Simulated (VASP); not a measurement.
# Band-edge properties of BiB (F-43m), part 2 of 3

Wanted: where the band edges of BiB lie, how heavy the carriers are and how strain moves the gap. The cell is generated by rule, not measured, and may not be a known phase.

VASP 6.6.1, plane waves and PAW; the level of theory is named at each step.

So far, least gap on mesh and path (eV): step 3 (bands on a dense mesh, PBE) 0.537; step 5 (bands with spin-orbit coupling, PBE, spin-orbit coupling) 0.343.

The structure was built from a prototype and need not be the compound's stable phase.

**8. Bands on the mesh of the strain series**

The unstrained gap is taken on the mesh of the strained cells, so that mesh errors cancel.

The input, INCAR:

```
SYSTEM = BiB
PREC = Accurate
ENCUT = 420
EDIFF = 1E-06
NELM = 100
ISMEAR = 0
SIGMA = 0.02
LREAL = .FALSE.
ALGO = Normal
GGA = PE
NBANDS = 21
LORBIT = 11
LWAVE = .FALSE.
LCHARG = .FALSE.
KPAR = 4
ISIF = 2
```

The input, POSCAR:

```
BiB
1.0
    0.0000000000      2.7135500000      2.7135500000
    2.7135500000      0.0000000000      2.7135500000
    2.7135500000      2.7135500000      0.0000000000
B Bi
1 1
Direct
    0.0000000000      0.0000000000      0.0000000000
    0.2500000000      0.2500000000      0.2500000000
```

The input, KPOINTS:

```
Automatic mesh
0
Gamma
10 10 10
0 0 0
```

The input, KPOINTS_OPT:

```
Line mode
16
Line-mode
Reciprocal
  0.00000000   0.00000000   0.00000000 GAMMA
  0.50000000   0.00000000   0.50000000 X

  0.50000000   0.00000000   0.50000000 X
  0.50000000   0.25000000   0.75000000 W

  0.50000000   0.25000000   0.75000000 W
  0.37500000   0.37500000   0.75000000 K

  0.37500000   0.37500000   0.75000000 K
  0.00000000   0.00000000   0.00000000 GAMMA

  0.00000000   0.00000000   0.00000000 GAMMA
  0.50000000   0.50000000   0.50000000 L

  0.50000000   0.50000000   0.50000000 L
  0.62500000   0.25000000   0.62500000 U

  0.62500000   0.25000000   0.62500000 U
  0.50000000   0.25000000   0.75000000 W

  0.50000000   0.25000000   0.75000000 W
  0.50000000   0.50000000   0.50000000 L

  0.50000000   0.50000000   0.50000000 L
  0.37500000   0.37500000   0.75000000 K

  0.62500000   0.25000000   0.62500000 U
  0.50000000   0.00000000   0.50000000 X
```

The projector-augmented-wave data sets are B and Bi_d (PBE family, release 64).

Started as:

```bash
$ mpirun -np 4 vasp_std
```

Elapsed: 14 s, on 4 MPI ranks of AMD EPYC 9R45, shared host; peak memory 0.63 GiB; 52 s of CPU time.

This step gave:

```yaml
scf_cycles: 12
bands: 21
irreducible_k_points: 47
free_energy_toten: -8.970 eV
fermi_energy: 7.664 eV
pressure: 4.282 GPa
least_gap_on_mesh_and_path: 0.5375 eV
least_direct_gap_on_mesh_and_path: 0.5376 eV
```

Electronic bands along the path, in eV, zero at the valence-band top; v1 is the highest filled band, c1 the lowest empty one:

| point | v3 | v2 | v1 | c1 | c2 | c3 | c4 |
| --- | --- | --- | --- | --- | --- | --- | --- |
| Γ | 0.00 | 0.00 | 0.00 | 0.54 | 2.86 | 2.86 | 2.86 |
| 0.47 of the way | -4.14 | -2.18 | -2.18 | 1.15 | 2.65 | 5.71 | 5.71 |
| X | -7.99 | -3.60 | -3.60 | 0.86 | 0.96 | 8.50 | 8.90 |
| 0.53 of the way | -7.82 | -4.26 | -4.03 | 2.12 | 2.15 | 7.19 | 7.40 |
| W | -7.64 | -4.73 | -4.31 | 3.42 | 3.89 | 5.22 | 6.16 |
| 0.53 of the way | -7.66 | -4.93 | -3.63 | 2.18 | 3.73 | 6.18 | 6.93 |
| K | -7.68 | -5.03 | -3.07 | 1.32 | 3.70 | 7.23 | 7.45 |
| 0.47 of the way | -5.43 | -3.54 | -1.17 | 2.06 | 4.29 | 4.48 | 4.56 |
| Γ | 0.00 | 0.00 | 0.00 | 0.54 | 2.86 | 2.86 | 2.86 |
| 0.47 of the way | -4.42 | -0.94 | -0.94 | 0.94 | 3.91 | 3.91 | 4.65 |
| L | -7.89 | -1.67 | -1.67 | 0.54 | 4.23 | 4.23 | 6.02 |
| 0.47 of the way | -7.67 | -3.70 | -2.21 | 1.76 | 3.82 | 5.27 | 6.57 |
| U | -7.68 | -5.03 | -3.07 | 1.32 | 3.70 | 7.23 | 7.45 |
| 0.47 of the way | -7.66 | -4.93 | -3.63 | 2.18 | 3.73 | 6.18 | 6.93 |
| W | -7.64 | -4.73 | -4.31 | 3.42 | 3.89 | 5.22 | 6.16 |
| 0.53 of the way | -7.62 | -3.98 | -2.55 | 2.26 | 3.54 | 5.33 | 6.92 |
| L | -7.89 | -1.67 | -1.67 | 0.54 | 4.23 | 4.23 | 6.02 |
| 0.53 of the way | -7.62 | -4.03 | -2.34 | 1.77 | 3.94 | 5.53 | 6.56 |
| K | -7.68 | -5.03 | -3.07 | 1.32 | 3.70 | 7.23 | 7.45 |
| jump to U | -7.68 | -5.03 | -3.07 | 1.32 | 3.70 | 7.23 | 7.45 |
| 0.47 of the way | -7.90 | -4.29 | -3.44 | 1.03 | 2.02 | 7.93 | 8.28 |
| X | -7.99 | -3.60 | -3.60 | 0.86 | 0.96 | 8.50 | 8.90 |

Of the projections kept (B, Bi), the largest for each band there; the rest of the weight can lie on other orbitals:

| point | v3 | v2 | v1 | c1 | c2 | c3 | c4 |
| --- | --- | --- | --- | --- | --- | --- | --- |
| Γ | B 0.55 | B 0.55 | B 0.55 | B 0.64 | Bi 0.83 | Bi 0.83 | Bi 0.83 |
| X | B 0.58 | Bi 0.60 | Bi 0.60 | Bi 0.58 | Bi 0.53 | B 0.90 | B 0.55 |
| W | B 0.62 | Bi 0.69 | Bi 0.60 | B 0.72 | B 0.71 | Bi 0.66 | Bi 0.98 |
| K | B 0.59 | Bi 0.66 | Bi 0.59 | Bi 0.54 | B 0.68 | Bi 0.52 | Bi 0.60 |
| Γ | B 0.55 | B 0.55 | B 0.55 | B 0.64 | Bi 0.83 | Bi 0.83 | Bi 0.83 |
| L | Bi 0.53 | Bi 0.55 | Bi 0.55 | B 0.55 | Bi 0.72 | Bi 0.72 | B 0.74 |

The path shows a direct gap of 0.54 eV (valence top at Γ, conduction bottom at Γ).

**9. Strained cell, atoms relaxed, strain hydrostatic -0.5 %**

Strain can move atoms inside the cell where symmetry leaves them free, so a relaxation comes before the gap is read.

Edit INCAR of step 8 so:

```diff
@@ -10,3 +10,3 @@
 GGA = PE
-NBANDS = 21
+NBANDS = 15
 LORBIT = 11
@@ -15,2 +15,5 @@
 KPAR = 4
+IBRION = 2
+NSW = 30
 ISIF = 2
+EDIFFG = -0.003
```

The input, POSCAR:

```
BiB
1.0
    0.0000000000      2.6999822500      2.6999822500
    2.6999822500      0.0000000000      2.6999822500
    2.6999822500      2.6999822500      0.0000000000
B Bi
1 1
Direct
    0.0000000000      0.0000000000      0.0000000000
    0.2500000000      0.2500000000      0.2500000000
```

KPOINTS is that of step 8.

Started as:

```bash
$ mpirun -np 4 vasp_std
```

Wall time 4.2 s (4 MPI ranks); peak memory 0.55 GiB.

The forces vanish from the start, and no atom moves.

Numbers from this step:

* SCF cycles: 13
* bands: 15
* free energy (TOTEN): -8.951 eV
* Fermi energy: 7.9 eV
* pressure: 5.734 GPa
* conduction bottom at k: 0.5, 0, 0
* gap on the k-mesh: 0.5971 eV
* least direct gap on the k-mesh: 0.6506 eV

**10. Bands of the strained cell, strain hydrostatic -0.5 %**

The gap is read at the strained, relaxed geometry.

Edit INCAR of step 9 so:

```diff
@@ -10,3 +10,3 @@
 GGA = PE
-NBANDS = 15
+NBANDS = 21
 LORBIT = 11
@@ -15,5 +15,2 @@
 KPAR = 4
-IBRION = 2
-NSW = 30
 ISIF = 2
-EDIFFG = -0.003
```

POSCAR is that of step 9.

KPOINTS is that of step 9.

KPOINTS_OPT is that of step 8.

Started as:

```bash
$ mpirun -np 4 vasp_std
```

Wall time 14 s (4 MPI ranks); peak memory 0.63 GiB.

Numbers from this step:

```yaml
scf_cycles: 12
bands: 21
fermi_energy: 7.929 eV
pressure: 5.714 GPa
least_gap_on_mesh_and_path: 0.5968 eV
least_direct_gap_on_mesh_and_path: 0.6505 eV
```

Electronic bands along the path, in eV, zero at the valence-band top; v1 is the highest filled band, c1 the lowest empty one:

| point | v3 | v2 | v1 | c1 | c2 | c3 | c4 |
| --- | --- | --- | --- | --- | --- | --- | --- |
| Γ | 0.00 | 0.00 | 0.00 | 0.65 | 2.88 | 2.88 | 2.88 |
| 0.47 of the way | -4.14 | -2.22 | -2.22 | 1.15 | 2.68 | 5.77 | 5.77 |
| X | -8.07 | -3.66 | -3.66 | 0.85 | 0.95 | 8.55 | 9.02 |
| 0.47 of the way | -7.93 | -4.22 | -4.02 | 1.89 | 1.90 | 7.60 | 7.67 |
| W | -7.71 | -4.82 | -4.39 | 3.47 | 3.89 | 5.29 | 6.18 |
| 0.47 of the way | -7.72 | -4.99 | -3.82 | 2.41 | 3.77 | 6.07 | 6.85 |
| K | -7.75 | -5.12 | -3.12 | 1.32 | 3.73 | 7.29 | 7.51 |
| 0.47 of the way | -5.46 | -3.60 | -1.19 | 2.12 | 4.33 | 4.52 | 4.57 |
| Γ | 0.00 | 0.00 | 0.00 | 0.65 | 2.88 | 2.88 | 2.88 |
| 0.47 of the way | -4.45 | -0.96 | -0.96 | 0.99 | 3.95 | 3.95 | 4.69 |
| L | -7.99 | -1.69 | -1.69 | 0.60 | 4.26 | 4.26 | 6.02 |
| 0.53 of the way | -7.71 | -4.09 | -2.38 | 1.80 | 3.96 | 5.57 | 6.62 |
| U | -7.75 | -5.12 | -3.12 | 1.32 | 3.73 | 7.29 | 7.51 |
| 0.53 of the way | -7.72 | -4.99 | -3.82 | 2.41 | 3.77 | 6.07 | 6.85 |
| W | -7.71 | -4.82 | -4.39 | 3.47 | 3.89 | 5.29 | 6.18 |
| 0.47 of the way | -7.64 | -4.36 | -2.84 | 2.51 | 3.58 | 5.40 | 7.28 |
| L | -7.99 | -1.69 | -1.69 | 0.60 | 4.26 | 4.26 | 6.02 |
| 0.47 of the way | -7.76 | -3.75 | -2.25 | 1.80 | 3.83 | 5.31 | 6.63 |
| K | -7.75 | -5.12 | -3.12 | 1.32 | 3.73 | 7.29 | 7.51 |
| jump to U | -7.75 | -5.12 | -3.12 | 1.32 | 3.73 | 7.29 | 7.51 |
| 0.47 of the way | -7.97 | -4.37 | -3.50 | 1.02 | 2.03 | 7.99 | 8.37 |
| X | -8.07 | -3.66 | -3.66 | 0.85 | 0.95 | 8.55 | 9.02 |

Of the projections kept (B, Bi), the largest for each band there; the rest of the weight can lie on other orbitals:

| point | v3 | v2 | v1 | c1 | c2 | c3 | c4 |
| --- | --- | --- | --- | --- | --- | --- | --- |
| Γ | B 0.56 | B 0.56 | B 0.56 | B 0.64 | Bi 0.84 | Bi 0.84 | Bi 0.84 |
| X | B 0.58 | Bi 0.60 | Bi 0.60 | Bi 0.58 | Bi 0.54 | B 0.90 | B 0.55 |
| W | B 0.61 | Bi 0.69 | Bi 0.60 | B 0.72 | B 0.70 | Bi 0.66 | Bi 0.97 |
| K | B 0.58 | Bi 0.66 | Bi 0.59 | Bi 0.54 | B 0.67 | Bi 0.52 | Bi 0.57 |
| Γ | B 0.56 | B 0.56 | B 0.56 | B 0.64 | Bi 0.84 | Bi 0.84 | Bi 0.84 |
| L | Bi 0.53 | Bi 0.55 | Bi 0.55 | B 0.55 | Bi 0.72 | Bi 0.72 | B 0.73 |

On this path the gap is indirect, 0.60 eV, with the valence top at Γ and the conduction bottom at L. The least direct gap is 0.65 eV.

**11. Strained cell, atoms relaxed, strain hydrostatic 0.5 %**

Edit INCAR of step 10 so:

```diff
@@ -10,3 +10,3 @@
 GGA = PE
-NBANDS = 21
+NBANDS = 15
 LORBIT = 11
@@ -15,2 +15,5 @@
 KPAR = 4
+IBRION = 2
+NSW = 30
 ISIF = 2
+EDIFFG = -0.003
```

The input, POSCAR:

```
BiB
1.0
    0.0000000000      2.7271177500      2.7271177500
    2.7271177500      0.0000000000      2.7271177500
    2.7271177500      2.7271177500      0.0000000000
B Bi
1 1
Direct
    0.0000000000      0.0000000000      0.0000000000
    0.2500000000      0.2500000000      0.2500000000
```

KPOINTS is that of step 10.

Started as:

```bash
$ mpirun -np 4 vasp_std
```

The job ended after 4 s (4 MPI ranks; peak memory 0.54 GiB).

The forces vanish from the start, and no atom moves.

**12. Bands of the strained cell, strain hydrostatic 0.5 %**

Edit INCAR of step 11 so:

```diff
@@ -10,3 +10,3 @@
 GGA = PE
-NBANDS = 15
+NBANDS = 21
 LORBIT = 11
@@ -15,5 +15,2 @@
 KPAR = 4
-IBRION = 2
-NSW = 30
 ISIF = 2
-EDIFFG = -0.003
```

POSCAR is that of step 11.

KPOINTS is that of step 11.

KPOINTS_OPT is that of step 10.

Started as:

```bash
$ mpirun -np 4 vasp_std
```

Elapsed: 15 s, on 4 MPI ranks; peak memory 0.64 GiB.

The run ends at a pressure of 2.95 GPa.

**13. Strained cell, atoms relaxed, strain along x -0.5 %**

Edit INCAR of step 12 so:

```diff
@@ -10,3 +10,3 @@
 GGA = PE
-NBANDS = 21
+NBANDS = 15
 LORBIT = 11
@@ -15,2 +15,5 @@
 KPAR = 4
+IBRION = 2
+NSW = 30
 ISIF = 2
+EDIFFG = -0.003
```

The input, POSCAR:

```
BiB
1.0
    0.0000000000      2.7135500000      2.7135500000
    2.6999822500      0.0000000000      2.7135500000
    2.6999822500      2.7135500000      0.0000000000
B Bi
1 1
Direct
    0.0000000000      0.0000000000      0.0000000000
    0.2500000000      0.2500000000      0.2500000000
```

KPOINTS is that of step 12.

Started as:

```bash
$ mpirun -np 4 vasp_std
```

The job ended after 8 s (4 MPI ranks; peak memory 0.63 GiB; 30 s of CPU time).

The run keeps the 8 symmetry operations of its start, so it cannot find a distortion of lower symmetry.

The forces vanish from the start, and no atom moves.

**14. Bands of the strained cell, strain along x -0.5 %**

Edit INCAR of step 13 so:

```diff
@@ -10,3 +10,3 @@
 GGA = PE
-NBANDS = 15
+NBANDS = 21
 LORBIT = 11
@@ -15,5 +15,2 @@
 KPAR = 4
-IBRION = 2
-NSW = 30
 ISIF = 2
-EDIFFG = -0.003
```

POSCAR is that of step 13.

KPOINTS is that of step 13.

The input, KPOINTS_OPT:

```
Line mode
16
Line-mode
Reciprocal
  0.00000000   0.00000000   0.00000000 GAMMA
  0.50000000   0.00000000   0.50000000 X

  0.50000000   0.00000000   0.50000000 X
  0.75251888   0.25251888   0.50000000 Y

  0.75251888   0.25251888   0.50000000 Y
  0.75251888   0.37625944   0.37625944 S

  0.75251888   0.37625944   0.37625944 S
  0.00000000   0.00000000   0.00000000 GAMMA

  0.00000000   0.00000000   0.00000000 GAMMA
  0.00000000  -0.50000000  -0.50000000 Z

  0.00000000  -0.50000000  -0.50000000 Z
  0.24748112  -0.37625944  -0.37625944 S1

  0.24748112  -0.37625944  -0.37625944 S1
  0.50000000   0.00000000   0.00000000 N

  0.50000000   0.00000000   0.00000000 N
  0.50000000  -0.25000000   0.25000000 P

  0.50000000  -0.25000000   0.25000000 P
  0.24748112  -0.50000000  -0.25251888 Y1

  0.24748112  -0.50000000  -0.25251888 Y1
  0.00000000  -0.50000000  -0.50000000 Z

  0.50000000   0.00000000   0.50000000 X
  0.50000000  -0.25000000   0.25000000 P
```

Started as:

```bash
$ mpirun -np 4 vasp_std
```

Run time: 19 s. Hardware: 4 MPI ranks; peak memory 0.8 GiB.

The run ends at a pressure of 4.75 GPa.

**15. Strained cell, atoms relaxed, strain along x 0.5 %**

Edit INCAR of step 14 so:

```diff
@@ -10,3 +10,3 @@
 GGA = PE
-NBANDS = 21
+NBANDS = 15
 LORBIT = 11
@@ -15,2 +15,5 @@
 KPAR = 4
+IBRION = 2
+NSW = 30
 ISIF = 2
+EDIFFG = -0.003
```

The input, POSCAR:

```
BiB
1.0
    0.0000000000      2.7135500000      2.7135500000
    2.7271177500      0.0000000000      2.7135500000
    2.7271177500      2.7135500000      0.0000000000
B Bi
1 1
Direct
    0.0000000000      0.0000000000      0.0000000000
    0.2500000000      0.2500000000      0.2500000000
```

KPOINTS is that of step 14.

Started as:

```bash
$ mpirun -np 4 vasp_std
```

It took 8 s on 4 MPI ranks; peak memory 0.62 GiB.

The forces vanish from the start, and no atom moves.

**16. Bands of the strained cell, strain along x 0.5 %**

Edit INCAR of step 15 so:

```diff
@@ -10,3 +10,3 @@
 GGA = PE
-NBANDS = 15
+NBANDS = 21
 LORBIT = 11
@@ -15,5 +15,2 @@
 KPAR = 4
-IBRION = 2
-NSW = 30
 ISIF = 2
-EDIFFG = -0.003
```

POSCAR is that of step 15.

KPOINTS is that of step 15.

The input, KPOINTS_OPT:

```
Line mode
16
Line-mode
Reciprocal
  0.00000000   0.00000000   0.00000000 GAMMA
  0.50000000   0.00000000   0.50000000 X

  0.50000000   0.00000000   0.50000000 X
  0.25248137  -0.24751863   0.50000000 Y

  0.25248137  -0.24751863   0.50000000 Y
  0.00000000  -0.37375931   0.37375931 S

  0.00000000  -0.37375931   0.37375931 S
  0.00000000   0.00000000   0.00000000 GAMMA

  0.00000000   0.00000000   0.00000000 GAMMA
  0.00000000   0.50000000   0.50000000 Z

  0.00000000   0.50000000   0.50000000 Z
  0.00000000   0.37375931   0.62624069 S1

  0.00000000   0.37375931   0.62624069 S1
  0.00000000   0.00000000   0.50000000 N

  0.00000000   0.00000000   0.50000000 N
  0.50000000   0.25000000   0.75000000 P

  0.50000000   0.25000000   0.75000000 P
  0.25248137   0.50000000   0.75248137 Y1

  0.25248137   0.50000000   0.75248137 Y1
  0.00000000   0.50000000   0.50000000 Z

  0.50000000   0.00000000   0.50000000 X
  0.50000000   0.25000000   0.75000000 P
```

Started as:

```bash
$ mpirun -np 4 vasp_std
```

The job ended after 19 s (4 MPI ranks; peak memory 0.8 GiB; 75 s of CPU time).

Within 0.02 Å the cell has space group F-43m; at a tight tolerance a small distortion makes it I-4m2.

The electronic bands at the labelled points (eV, zero at the valence-band top; v1 is the highest filled band, c1 the lowest empty one):

| point | v3 | v2 | v1 | c1 | c2 | c3 | c4 |
| --- | --- | --- | --- | --- | --- | --- | --- |
| Γ | -0.04 | 0.00 | 0.00 | 0.49 | 2.83 | 2.83 | 2.86 |
| 0.47 of the way | -4.14 | -2.19 | -2.18 | 1.13 | 2.62 | 5.64 | 5.72 |
| X | -7.97 | -3.61 | -3.60 | 0.84 | 0.93 | 8.48 | 8.82 |
| 0.47 of the way | -7.84 | -4.13 | -3.95 | 1.84 | 1.84 | 7.55 | 7.62 |
| Y | -7.64 | -4.72 | -4.30 | 3.41 | 3.89 | 5.22 | 6.16 |
| 0.53 of the way | -7.66 | -4.93 | -3.61 | 2.22 | 3.77 | 6.11 | 6.90 |
| S | -7.68 | -5.03 | -3.03 | 1.34 | 3.74 | 7.17 | 7.43 |
| 0.53 of the way | -4.82 | -3.04 | -0.88 | 1.95 | 3.94 | 4.04 | 4.66 |
| Γ | -0.04 | 0.00 | 0.00 | 0.49 | 2.83 | 2.83 | 2.86 |
| 0.53 of the way | -4.82 | -2.48 | -2.48 | 1.01 | 2.48 | 6.21 | 6.21 |
| Z | -8.00 | -3.57 | -3.57 | 0.88 | 0.98 | 8.43 | 8.85 |
| 0.53 of the way | -7.90 | -4.28 | -3.41 | 1.05 | 2.06 | 7.87 | 8.23 |
| S1 | -7.68 | -5.03 | -3.03 | 1.34 | 3.74 | 7.17 | 7.43 |
| 0.47 of the way | -7.62 | -4.04 | -2.31 | 1.78 | 3.91 | 5.50 | 6.53 |
| N | -7.88 | -1.69 | -1.65 | 0.51 | 4.19 | 4.23 | 6.01 |
| 0.53 of the way | -7.55 | -4.28 | -2.79 | 2.41 | 3.54 | 5.31 | 7.20 |
| P | -7.63 | -4.72 | -4.30 | 3.37 | 3.85 | 5.13 | 6.09 |
| 0.47 of the way | -7.67 | -5.01 | -3.10 | 1.30 | 3.65 | 7.11 | 7.40 |
| Y1 | -7.64 | -4.72 | -4.30 | 3.41 | 3.89 | 5.22 | 6.16 |
| 0.53 of the way | -7.86 | -4.12 | -3.94 | 1.92 | 1.92 | 7.46 | 7.55 |
| Z | -8.00 | -3.57 | -3.57 | 0.88 | 0.98 | 8.43 | 8.85 |
| jump to X | -7.97 | -3.61 | -3.60 | 0.84 | 0.93 | 8.48 | 8.82 |
| 0.47 of the way | -7.84 | -4.14 | -3.95 | 1.84 | 1.85 | 7.44 | 7.56 |
| P | -7.63 | -4.72 | -4.30 | 3.37 | 3.85 | 5.13 | 6.09 |

Of the projections kept (B, Bi), the largest for each band there; the rest of the weight can lie on other orbitals:

| point | v3 | v2 | v1 | c1 | c2 | c3 | c4 |
| --- | --- | --- | --- | --- | --- | --- | --- |
| Γ | B 0.55 | B 0.55 | B 0.55 | B 0.64 | Bi 0.83 | Bi 0.83 | Bi 0.83 |
| X | B 0.58 | Bi 0.60 | Bi 0.60 | Bi 0.58 | Bi 0.52 | B 0.90 | B 0.55 |
| Y | B 0.62 | Bi 0.69 | Bi 0.60 | B 0.72 | B 0.71 | Bi 0.66 | Bi 0.98 |
| S | B 0.59 | Bi 0.66 | Bi 0.59 | Bi 0.54 | B 0.68 | Bi 0.52 | Bi 0.61 |
| Γ | B 0.55 | B 0.55 | B 0.55 | B 0.64 | Bi 0.83 | Bi 0.83 | Bi 0.83 |
| Z | B 0.58 | Bi 0.60 | Bi 0.60 | Bi 0.58 | Bi 0.53 | B 0.90 | B 0.55 |

**17. Deformation of the gap**

This step: gap under strain, PBE; plane waves and PAW; invented cell (VASP 6.6.1).

The slopes are differences of the gaps above.

Derived from the runs above.

Linear strain along the axis, or along all three, without spin-orbit coupling; gaps are the least on mesh and path; a direction without two finished runs is left out; the two slopes differ by curvature, or where strain splits an edge or moves it to another point. Gap under strain:

| strain | gap at -0.5 % (eV) | gap unstrained (eV) | gap at +0.5 % (eV) | slope under compression (eV per unit strain) | slope under tension (eV per unit strain) |
| --- | --- | --- | --- | --- | --- |
| hydrostatic | 0.5968 | 0.5375 | 0.4247 | -11.86 | -22.56 |
| along x | 0.5301 | 0.5375 | 0.4862 | 1.48 | -10.26 |

**18. Orbitals for bands with HSE06**

This step: PBE; plane waves and PAW (B, Bi_d); invented cell (VASP 6.6.1).

The hybrid starts from PBE orbitals, which saves many expensive cycles.

The input, INCAR:

```
SYSTEM = BiB
PREC = Accurate
ENCUT = 420
EDIFF = 1E-05
NELM = 100
ISMEAR = 0
SIGMA = 0.02
LREAL = .FALSE.
ALGO = Normal
GGA = PE
NBANDS = 15
LORBIT = 11
LWAVE = .TRUE.
LCHARG = .FALSE.
KPAR = 4
```

The input, POSCAR:

```
BiB
1.0
    0.0000000000      2.7135500000      2.7135500000
    2.7135500000      0.0000000000      2.7135500000
    2.7135500000      2.7135500000      0.0000000000
B Bi
1 1
Direct
    0.0000000000      0.0000000000      0.0000000000
    0.2500000000      0.2500000000      0.2500000000
```

The input, KPOINTS:

```
Automatic mesh
0
Gamma
6 6 6
0 0 0
```

Started as:

```bash
$ mpirun -np 4 vasp_std
```

Wall time 2.2 s (4 MPI ranks); peak memory 0.49 GiB; 6.5 s of CPU time.

(Part 2 of 3 ends here.)

[Lines on the potential files, build, host, timing and source positions are cut from VASP's logs without a mark.]

[Logs are printed without paths, hosts, clocks, repeated set-up lines and the standing remarks that a program may print on its own settings, such as how far it seeks lower states.]

[Hosts, paths, dates, database ids (printed as entryN), source tags and the programs' standing remarks are cut or masked in the printed files.]

[In band tables of VASP the shares of atoms and orbitals are scaled to a sum of 1 inside the atoms' spheres.]

[Gaps and slopes under strain along one axis are those of the sampled path and mesh points; where strain splits equal valleys, another of them can be the edge.]
